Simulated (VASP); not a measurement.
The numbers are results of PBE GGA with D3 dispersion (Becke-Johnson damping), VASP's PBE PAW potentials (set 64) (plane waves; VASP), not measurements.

VASP input:

File POSCAR:
```
Mg2Si
1
   -0.0000000000     3.1314585455     3.1314585455
    3.1314585455     0.0000000000     3.1314585455
    3.1314585455     3.1314585455    -0.0000000000
Mg Si
2 1
Direct
  0.2500000000   0.2500000000   0.2500000000
  0.7500000000   0.7500000000   0.7500000000
  1.0000000000   0.0000000000   1.0000000000
```

INCAR:
```
! general
SYSTEM=Mg2Si
PREC  =Accurate
ENCUT =520
LREAL =.False.   ! projection in real space or not
LASPH =.True.   ! aspherical one-centre terms

! electronic loop
EDIFF =1E-6
NELM  =100
ALGO  =Normal   ! blocked Davidson

! smearing
ISMEAR=0
SIGMA =0.05

! functional
GGA   =PE
IVDW  =12

! ions
IBRION=2   ! conjugate gradients
NSW   =60   ! most ionic steps
ISIF  =3
EDIFFG=-0.02   ! ionic stop

! output
LWAVE =.False.
LCHARG=.False.
```

**KPOINTS**
```
Automatic mesh
0
Gamma
6 6 6
0 0 0
```

POTCAR, in this order: Mg Si (PBE.64 set). Program: vasp_std.

What VASP printed:

OSZICAR:
```
       N       E                     dE             d eps       ncg     rms          rms(c)
DAV:   1     0.677621919095E+01    0.67762E+01   -0.27224E+03   256   0.717E+02
DAV:   2    -0.909517758627E+01   -0.15871E+02   -0.15509E+02   352   0.654E+01
DAV:   3    -0.943750336783E+01   -0.34233E+00   -0.34233E+00   336   0.114E+01
DAV:   4    -0.943885103884E+01   -0.13477E-02   -0.13477E-02   416   0.817E-01
DAV:   5    -0.943885203531E+01   -0.99647E-06   -0.99647E-06   344   0.229E-02    0.360E+00
DAV:   6    -0.894465687840E+01    0.49420E+00   -0.11965E+00   280   0.464E+00    0.206E+00
DAV:   7    -0.887201560202E+01    0.72641E-01   -0.41406E-01   312   0.292E+00    0.948E-01
DAV:   8    -0.887198951272E+01    0.26089E-04   -0.10673E-02   272   0.768E-01    0.230E-01
DAV:   9    -0.887197854982E+01    0.10963E-04   -0.15849E-04   344   0.949E-02    0.163E-01
DAV:  10    -0.887205629323E+01   -0.77743E-04   -0.21225E-04   288   0.843E-02    0.736E-02
DAV:  11    -0.887205018473E+01    0.61085E-05   -0.98468E-06   320   0.169E-02    0.372E-02
DAV:  12    -0.887204845503E+01    0.17297E-05   -0.10842E-05   264   0.158E-02    0.428E-03
DAV:  13    -0.887204854047E+01   -0.85441E-07   -0.26652E-07   232   0.368E-03
   1 F= -.97992451E+01 E0= -.97992025E+01  d E =-.979925E+01
       N       E                     dE             d eps       ncg     rms          rms(c)
DAV:   1    -0.887525506553E+01   -0.32066E-02   -0.16139E-03   288   0.227E-01    0.342E-02
DAV:   2    -0.887520473469E+01    0.50331E-04   -0.13666E-04   272   0.576E-02    0.178E-02
DAV:   3    -0.887519417487E+01    0.10560E-04   -0.44093E-05   288   0.298E-02    0.396E-03
DAV:   4    -0.887519304516E+01    0.11297E-05   -0.96770E-07   200   0.752E-03    0.263E-03
DAV:   5    -0.887519208771E+01    0.95745E-06   -0.84419E-08   168   0.293E-03
   2 F= -.97993263E+01 E0= -.97992883E+01  d E =-.811490E-04
```

File OUTCAR:
```
------------------------ aborting loop because EDIFF is reached ----------------------------------------
 Edisp (eV)   -0.92413
  FORCE on cell =-STRESS in cart. coord.  units (eV):
  Direction    XX          YY          ZZ          XY          YZ          ZX
  --------------------------------------------------------------------------------------
  Total      -0.00784    -0.00784    -0.00784     0.00000     0.00000    -0.00000
  in kB      -0.20380    -0.20380    -0.20380     0.00000     0.00000    -0.00000
  external pressure =       -0.20 kB  Pullay stress =        0.00 kB
  volume of cell :       61.60
      direct lattice vectors                 reciprocal lattice vectors
    -0.000000000  3.134691802  3.134691802    -0.159505314  0.159505314  0.159505314
     3.134691802  0.000000000  3.134691802     0.159505314 -0.159505314  0.159505314
     3.134691802  3.134691802 -0.000000000     0.159505314  0.159505314 -0.159505314
  FREE ENERGIE OF THE ION-ELECTRON SYSTEM (eV)
  ---------------------------------------------------
  free  energy   TOTEN  =        -9.7993262632 eV

  energy  without entropy=       -9.7992504040  energy(sigma->0) =       -9.79928833

 reached required accuracy - stopping structural energy minimisation
```
(Selected blocks of OUTCAR.)

**CONTCAR**
```
Mg2Si
   1.00000000000000
    -0.0000000000000000    3.1346918021829158    3.1346918021829158
     3.1346918021829158    0.0000000000000000    3.1346918021829158
     3.1346918021829158    3.1346918021829158   -0.0000000000000000
  Mg              Si
     2     1
Direct
     0.2500000000000000    0.2500000000000000    0.2500000000000000
     0.7500000000000000    0.7500000000000000    0.7500000000000000
     1.0000000000000000    1.0000000000000000    0.0000000000000000
```

The compound is Mg2Si in the antifluorite structure. This run relaxes it. Symmetry was kept, so distortions that lower it aren't found. The start is the result of an earlier pass.
